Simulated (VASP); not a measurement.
Level of theory: PBE GGA with spin-orbit coupling, VASP's PBE PAW potentials (set 64) (plane waves; VASP).

VASP ran on this input.

**INCAR**
```
ALGO = Normal
EDIFF = 1E-6
ENCUT = 300
GGA = PE
GGA_COMPAT = F
ISIF = 2
ISMEAR = -1
LASPH = T
LCHARG = F
LMAXMIX = 6
LNONCOLLINEAR = T
LORBIT = 11
LREAL = F
LSORBIT = T
LWAVE = F
MAGMOM = 3*0.0
NELM = 100
PREC = Accurate
SIGMA = 0.05
SYSTEM = Ir
```

File POSCAR:
```
Ir
2.7867280
  0.0000000000   0.7071066857   0.7071066857
  0.7071066857   0.0000000000   0.7071066857
  0.7071066857   0.7071066857   0.0000000000
Ir
1
Cartesian
  0.0000000000   0.0000000000   0.0000000000
```

KPOINTS:
```
K-points
0
Gamma
  12 12 12
0 0 0
```

POTCAR, in this order: Ir (PBE.64 set). Program: vasp_ncl.

Output of the run:

File OSZICAR:
```
       N       E                     dE             d eps       ncg     rms          rms(c)
DAV:   1     0.446550396372E+02    0.44655E+02   -0.29272E+03  2480   0.696E+02
DAV:   2    -0.869828703865E+01   -0.53353E+02   -0.48353E+02  2320   0.247E+02
DAV:   3    -0.977882540222E+01   -0.10805E+01   -0.10696E+01  3328   0.380E+01
DAV:   4    -0.979188705296E+01   -0.13062E-01   -0.13059E-01  2520   0.384E+00
DAV:   5    -0.979227023723E+01   -0.38318E-03   -0.38318E-03  3152   0.660E-01    0.140E+01
DAV:   6    -0.930392947676E+01    0.48834E+00   -0.67274E-01  2752   0.144E+01    0.682E+00
DAV:   7    -0.922784354418E+01    0.76086E-01   -0.16807E-01  3104   0.673E+00    0.339E+00
DAV:   8    -0.922459813773E+01    0.32454E-02   -0.24048E-03  2448   0.600E-01    0.147E+00
DAV:   9    -0.922200655771E+01    0.25916E-02   -0.39342E-03  2672   0.107E+00    0.423E-01
DAV:  10    -0.922184272784E+01    0.16383E-03   -0.13731E-04  2640   0.203E-01    0.170E-02
DAV:  11    -0.922184578689E+01   -0.30591E-05   -0.10349E-06  2680   0.119E-02    0.826E-03
DAV:  12    -0.922184757085E+01   -0.17840E-05   -0.43881E-07  1808   0.744E-03    0.137E-03
DAV:  13    -0.922184758071E+01   -0.98554E-08   -0.68795E-08  1248   0.312E-03
   1 F= -.92218476E+01 E0= -.92185606E+01  d E =-.657390E-02  mag=    -0.0000     0.0000    -0.0000
```

### OUTCAR
```
------------------------ aborting loop because EDIFF is reached ----------------------------------------
  FORCE on cell =-STRESS in cart. coord.  units (eV):
  Direction    XX          YY          ZZ          XY          YZ          ZX
  --------------------------------------------------------------------------------------
  Total       -1.5176440     -1.5176440     -1.5176440      0.0000000     -0.0000000     -0.0000000
  in kB     -158.8956228   -158.8956228   -158.8956228      0.0000000     -0.0000000     -0.0000000
  external PRESSURE =    -158.8956228 kB  Pullay stress =       0.0000000 kB
  volume of cell :       15.30
      direct lattice vectors                 reciprocal lattice vectors
     0.000000000  1.970514000  1.970514000    -0.253740902  0.253740902  0.253740902
     1.970514000  0.000000000  1.970514000     0.253740902 -0.253740902  0.253740902
     1.970514000  1.970514000  0.000000000     0.253740902  0.253740902 -0.253740902
 POSITION                                       TOTAL-FORCE (eV/Angst)
 -----------------------------------------------------------------------------------
      0.00000      0.00000      0.00000         0.000000      0.000000     -0.000000
 -----------------------------------------------------------------------------------
    total drift:                               -0.000000      0.000000      0.000000
  FREE ENERGIE OF THE ION-ELECTRON SYSTEM (eV)
  ---------------------------------------------------
  free  energy   TOTEN  =        -9.2218475807 eV

  energy  without entropy=       -9.2152736822  energy(sigma->0) =       -9.21856063

 total charge

# of ion       s       p       d       tot
------------------------------------------
    1        0.632   0.654   6.857   8.143

 magnetization (x)

# of ion       s       p       d       tot
------------------------------------------
    1        0.000   0.000  -0.000  -0.000

 magnetization (y)

# of ion       s       p       d       tot
------------------------------------------
    1        0.000  -0.000  -0.000  -0.000

 magnetization (z)

# of ion       s       p       d       tot
------------------------------------------
    1        0.000   0.000   0.000   0.000

 Ion:    1  E_soc:     -0.7923285
```
(Selected blocks of OUTCAR.)

The large negative pressure comes mainly from the cell, which is stretched past its equilibrium volume. Any Pulay error from the finite cut-off comes on top.

The structure is fcc Ir from a computed database's entry, with its cell scaled; how it stands against other phases isn't given here. The cell was not relaxed at this level. The run is one of a series of settings (GGA_COMPAT = .FALSE., LNONCOLLINEAR = .TRUE., LSORBIT = .TRUE., MAGMOM = 0.0 0.0 0.0, program vasp_ncl against the base run), some of them coarse on purpose.
